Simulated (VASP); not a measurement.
# SiNC2H9 in VASP: relaxation of the atoms with PBE+D3(BJ)

Aim: the relaxation of the atoms of SiNC2H9 with PBE+D3(BJ).

Everything below comes from runs of VASP 6.6.1. Logs are shortened: lines on timing, memory, paths and dates and some standing lists are left out, and cuts for length are marked.

## (1) The molecule as given

The cell holds a molecule in a box, 13 atoms: a = 14.949 Å, b = 15.449 Å, c = 15.949 Å, α = 90.00°, β = 90.00°, γ = 90.00°.

## (2) Relaxation of the atoms, PBE+D3(BJ)

File INCAR:

```
  PREC = Accurate
  ENCUT = 400
  EDIFF = 1E-7
  ISMEAR = 0
  SIGMA = 0.01
  LREAL = False
  LASPH = True
  NELM = 80
  ALGO = Normal
  ISIF = 2
  LWAVE = False
  LCHARG = False
  GGA = PE
  IVDW = 12
  IBRION = 2
  NSW = 120
  EDIFFG = -0.03
  ISYM = 0
```

File KPOINTS:

```
Automatic mesh
0
Gamma
  1 1 1
```

File POSCAR:

```
SiH9C2N
1.0
   14.9492078395      0.0000000000      0.0000000000
    0.0000000000     15.4492078395      0.0000000000
    0.0000000000      0.0000000000     15.9492078395
Si N C H
1 1 2 9
Selective dynamics
Direct
    0.5511172046      0.4544175043      0.5785591112  F F F
    0.5089717300      0.5016035894      0.4892844728  T T T
    0.5118697926      0.5939277405      0.4769950950  T T T
    0.4381464192      0.4614693922      0.4419738776  T T T
    0.6362201004      0.4983280686      0.5938555771  T T T
    0.4950173073      0.4618057852      0.6542913236  T T T
    0.5615241079      0.3628115810      0.5576754583  T T T
    0.5685080682      0.6210905926      0.5106679992  T T T
    0.4506545424      0.6257151097      0.4992658042  T T T
    0.5193724567      0.6085053577      0.4102162982  T T T
    0.4408434641      0.3916498712      0.4499653173  T T T
    0.4458592480      0.4765784667      0.3753302690  T T T
    0.3718955586      0.4841702957      0.4619193966  T T T
```

Potentials or basis: VASP PAW PBE potentials, release 64 (Si, N, C, H).

Started as:

```
$ cat potpaw_PBE.64/Si/POTCAR potpaw_PBE.64/N/POTCAR potpaw_PBE.64/C/POTCAR potpaw_PBE.64/H/POTCAR > POTCAR
$ mpirun -np 1 vasp_gam > vasp.out
```

OUTCAR:

```text
PREC = Accurate
   ENCUT = 400
   EDIFF = 1E-7
   ISMEAR = 0
   LREAL = False
   LASPH = True
   NELM = 80
   ISIF = 2
   GGA = PE
   IVDW = 12
   IBRION = 2
   NSW = 120
   EDIFFG = -0.03
   ISYM = 0
 IVDW          = 12

 ion  position               nearest neighbor table
   1  0.551  0.454  0.579-   7 1.46   5 1.46   6 1.47   2 1.72
   2  0.509  0.502  0.489-   3 1.44   4 1.44   1 1.72
   3  0.512  0.594  0.477-   8 1.09  10 1.09   9 1.10   2 1.44
   4  0.438  0.461  0.442-  11 1.09  12 1.09  13 1.10   2 1.44
   5  0.636  0.498  0.594-   1 1.46
   6  0.495  0.462  0.654-   1 1.47
   7  0.562  0.363  0.558-   1 1.46
   8  0.569  0.621  0.511-   3 1.09
   9  0.451  0.626  0.499-   3 1.10
  10  0.519  0.609  0.410-   3 1.09
  11  0.441  0.392  0.450-   4 1.09
  12  0.446  0.477  0.375-   4 1.09
  13  0.372  0.484  0.462-   4 1.10

IMPORTANT INFORMATION: All symmetrisations will be switched off!
NOSYMM: (Re-)initialisation of all symmetry stuff for point group C_1.

----------------------------------------------------------------------------------------

                                     Primitive cell

  volume of cell :    3683.5241

  direct lattice vectors                    reciprocal lattice vectors
    14.949207839  0.000000000  0.000000000     0.066893177  0.000000000  0.000000000
     0.000000000 15.449207839  0.000000000     0.000000000  0.064728238  0.000000000
     0.000000000  0.000000000 15.949207839     0.000000000  0.000000000  0.062699039

  length of vectors
    14.949207839 15.449207839 15.949207839     0.066893177  0.064728238  0.062699039

  position of ions in fractional coordinates (direct lattice)
     0.551117205  0.454417504  0.578559111
     0.508971730  0.501603589  0.489284473
     0.511869793  0.593927740  0.476995095
     0.438146419  0.461469392  0.441973878
     0.636220100  0.498328069  0.593855577
     0.495017307  0.461805785  0.654291324
     0.561524108  0.362811581  0.557675458
     0.568508068  0.621090593  0.510667999
     0.450654542  0.625715110  0.499265804
     0.519372457  0.608505358  0.410216298
     0.440843464  0.391649871  0.449965317
     0.445859248  0.476578467  0.375330269
     0.371895559  0.484170296  0.461919397

  ion indices of the primitive-cell ions
   primitive index   ion index
                 1           1
                 2           2
                 3           3
                 4           4
                 5           5
                 6           6
                 7           7
                 8           8
                 9           9
                10          10
                11          11
                12          12
                13          13

----------------------------------------------------------------------------------------

 KPOINTS: Automatic mesh

Automatic generation of k-mesh.
 Grid dimensions read from file:
 generate k-points for:    1    1    1

 Generating k-lattice:

  Cartesian coordinates                     Fractional coordinates (reciprocal lattice)
     0.066893177  0.000000000  0.000000000     1.000000000  0.000000000  0.000000000
     0.000000000  0.064728238  0.000000000     0.000000000  1.000000000  0.000000000
     0.000000000  0.000000000  0.062699039     0.000000000  0.000000000  1.000000000

  Length of vectors
     0.066893177  0.064728238  0.062699039

  Shift w.r.t. Gamma in fractional coordinates (k-lattice)
     0.000000000  0.000000000  0.000000000

 Subroutine IBZKPT returns following result:
 ===========================================

 Found      1 irreducible k-points:

 Following reciprocal coordinates:
            Coordinates               Weight
  0.000000  0.000000  0.000000      1.000000
   k-points           NKPTS =      1   k-points in BZ     NKDIM =      1   number of bands    NBANDS=     20
   number of dos      NEDOS =    301   number of ions     NIONS =     13
   total plane-waves  NPLWV = ******
   dimension x,y,z NGX =    98 NGY =  108 NGZ =  108
   dimension x,y,z NGXF=   196 NGYF=  216 NGZF=  216
   ions per type =               1   1   2   9
   NGX,Y,Z   is equivalent  to a cutoff of  10.90, 11.62, 11.26 a.u.
   NGXF,Y,Z  is equivalent  to a cutoff of  21.80, 23.24, 22.51 a.u.
 SYSTEM =  unknown system
   PREC   = accura    normal or accurate (medium, high low for compatibility)
   ISTART =      0    job   : 0-new  1-cont  2-samecut
   ICHARG =      2    charge: 1-file 2-atom 10-const
   ISPIN  =      1    spin polarized calculation?
   LNONCOLLINEAR =      F non collinear calculations
   LSORBIT =      F    spin-orbit coupling
   LASPH  =      T    aspherical Exc in radial PAW
   ENCUT  =  400.0 eV  29.40 Ry    5.42 a.u.  24.38 25.19 26.01*2*pi/ulx,y,z
   NELM   =     80;   NELMIN=  2; NELMDL= -5     # of ELM steps
   EDIFF  = 0.1E-06   stopping-criterion for ELM
   LREAL  =      F    real-space projection
   EDIFFG = -.3E-01   stopping-criterion for IOM
   NSW    =    120    number of steps for IOM
   IBRION =      2    ionic relax: 0-MD 1-quasi-New 2-CG
   NFREE  =      1    steps in history (QN), initial steepest desc. (CG)
   ISIF   =      2    stress and relaxation
   ISYM   =      0    0-nonsym 1-usesym 2-fastsym
   POTIM  = 0.5000    time-step for ionic-motion
   TEBEG  =    0.0;   TEEND  =   0.0 temperature during run
   PSTRESS=    0.0 pullay stress
   NELECT =      26.0000    total number of electrons
   NUPDOWN=      -1.0000    fix difference up-down
   EMIN   =  10.00;   EMAX   =-10.00  energy-range for DOS
   EFERMI =   0.00;   METHOD = LEGACY
   ISMEAR =     0;   SIGMA  =   0.01  broadening in eV -4-tet -1-fermi 0-gaus
   EFERMI_NEDOS =   21; number of points for ismear=-14 and -15
   IALGO  =     38    algorithm
   IMIX   =      4    mixing-type and parameters
     AMIX     =   0.40;   BMIX     =  1.00
     AMIX_MAG =   1.60;   BMIX_MAG =  1.00
  volume/ion in A,a.u.               =     283.35      1912.13
  Fermi-wavevector in a.u.,A,eV,Ry     =   0.314035  0.593440  1.341779  0.098618
  Thomas-Fermi vector in A             =   1.194931
   LORBIT       =      0    0 simple, 1 ext, 2 COOP (PROOUT), +10 PAW based schemes
   GGA     = PE    functional components
   LHFCALC =     F    Hartree Fock is set to
   AEXX    =    0.0000 exact exchange contribution
   IVDW    =    12    specifies the selected vdW correction
   LEPSILON=     F    determine dielectric tensor
   LRPA    =     F    only Hartree local field effects (RPA)
 conjugate gradient relaxation of ions
 non-spin polarized calculation
 Gauss-broadening in eV      SIGMA  =   0.01
  energy-cutoff  :      400.00
  volume of cell :     3683.52
 maximum number of plane-waves:     33450
 NGX is ok and might be reduce to    98
   NGX = 49   NGY = 51   NGZ = 53

--------------------------------------- Ionic step        1  -------------------------------------------

 number of electron      26.0000002 magnetization

 Free energy of the ion-electron system (eV)
  ---------------------------------------------------
  ext. energy  EPLUGINS =         0.00000000
  ---------------------------------------------------
  free energy    TOTEN  =       -64.14011271 eV

  energy without entropy =      -64.14011271  energy(sigma->0) =      -64.14011271

------------------------ aborting loop because EDIFF is reached ----------------------------------------

 Edisp (eV)   -0.26443

 E8    (eV) :    -0.0799

  FORCE on cell =-STRESS in cart. coord.  units (eV):
  Direction    XX          YY          ZZ          XY          YZ          ZX
  --------------------------------------------------------------------------------------
  -------------------------------------------------------------------------------------
  Total       1.09622     1.76670     0.63640     0.40611     0.18299     0.36965
  in kB       0.47681     0.76844     0.27681     0.17664     0.07959     0.16078
  external pressure =        0.51 kB  Pullay stress =        0.00 kB
[... 130 lines left out ...]
  FREE ENERGIE OF THE ION-ELECTRON SYSTEM (eV)
  ---------------------------------------------------
  free  energy   TOTEN  =       -64.4431814697 eV

  energy  without entropy=      -64.4431814697  energy(sigma->0) =      -64.44318147

[... ionic steps 4 to 13 ...]

--------------------------------------- Ionic step       14  -------------------------------------------

 number of electron      25.9999997 magnetization

------------------------ aborting loop because EDIFF is reached ----------------------------------------

 Edisp (eV)   -0.26073

 E8    (eV) :    -0.0789
[... 91 lines left out ...]
  energy  without entropy=      -64.4690911955  energy(sigma->0) =      -64.46909120

--------------------------------------- Ionic step       16  -------------------------------------------

 number of electron      25.9999998 magnetization

 Free energy of the ion-electron system (eV)
  ---------------------------------------------------
  ext. energy  EPLUGINS =         0.00000000
  ---------------------------------------------------
  free energy    TOTEN  =       -64.20861986 eV

  energy without entropy =      -64.20861986  energy(sigma->0) =      -64.20861986

 E-fermi :  -4.8809     XC(G=0):  -0.5029

 val. band max:       -4.9860570142   @ k =   0.0000   0.0000   0.0000
 cond. band min:      -0.6086048711   @ k =   0.0000   0.0000   0.0000
 fundamental gap:      4.3774521432
 Fermi energy:        -4.8808544048

 k-point     1 :       0.0000    0.0000    0.0000
  band No.  band energies     occupation
      1     -22.2580      2.00000
      2     -17.3855      2.00000
      3     -15.3962      2.00000
      4     -12.9451      2.00000
      5     -11.0135      2.00000
      6     -10.8811      2.00000
[... 12 lines left out ...]
     19       0.3910      0.00000
     20       0.4597      0.00000
[... 42 lines left out ...]
  FREE ENERGIE OF THE ION-ELECTRON SYSTEM (eV)
  ---------------------------------------------------
  free  energy   TOTEN  =       -64.4693705804 eV

  energy  without entropy=      -64.4693705804  energy(sigma->0) =      -64.46937058

 reached required accuracy - stopping structural energy minimisation
```

Run time: 42 min. Hardware: 1 thread of Intel Xeon Platinum 8488C (Sapphire Rapids), shared host; peak memory 1.7 GiB.

What came out:

```yaml
Free_energy: -64.4694 eV
Energy_gained_by_relaxing: 5.0 meV/atom
Ionic_steps: 16
Gap_between_the_frontier_levels: 4.38 eV
Dispersion_energy_per_atom: -0.020 eV
```

Step by step:
```
step  energy change (eV)  largest force (eV/Å)  pressure (GPa)
   1              0.0000                0.6045            0.05
   2             -0.0365                0.6653           -0.04
   3             -0.0386                0.5206           -0.02
   4             -0.0449                0.5464           -0.06
   5             -0.0496                0.3138           -0.04
   6             -0.0539                0.2899           -0.05
   7             -0.0540                0.2317           -0.05
   8             -0.0594                0.1279           -0.05
   9             -0.0625                0.1565           -0.05
  10             -0.0617                0.3443           -0.06
  11             -0.0635                0.0813           -0.05
  12             -0.0644                0.0806           -0.06
  13             -0.0644                0.0832           -0.06
  14             -0.0644                0.1173           -0.06
  15             -0.0645                0.1014           -0.06
  16             -0.0648                0.0778           -0.06
```

Final structure:
```
CELL_PARAMETERS angstrom
14.94921 0.00000 0.00000
0.00000 15.44921 0.00000
0.00000 0.00000 15.94921
ATOMIC_POSITIONS crystal
Si 0.55112 0.45442 0.57856
N 0.50854 0.50197 0.48879
C 0.51197 0.59524 0.47711
C 0.43711 0.46072 0.44155
H 0.63842 0.49719 0.59731
H 0.49419 0.46175 0.65603
H 0.56288 0.36021 0.56077
H 0.56936 0.62300 0.51088
H 0.45053 0.62834 0.49942
H 0.51997 0.61093 0.40989
H 0.43974 0.39001 0.44924
H 0.44432 0.47511 0.37398
H 0.36966 0.48298 0.46105
```

Caveat: the cutoff is under 1.25 times the usual one of these potentials, so pressure, stress and relaxed cells hold a basis-set (Pulay) error. As with any semilocal functional, this PBE gap is likely too small.
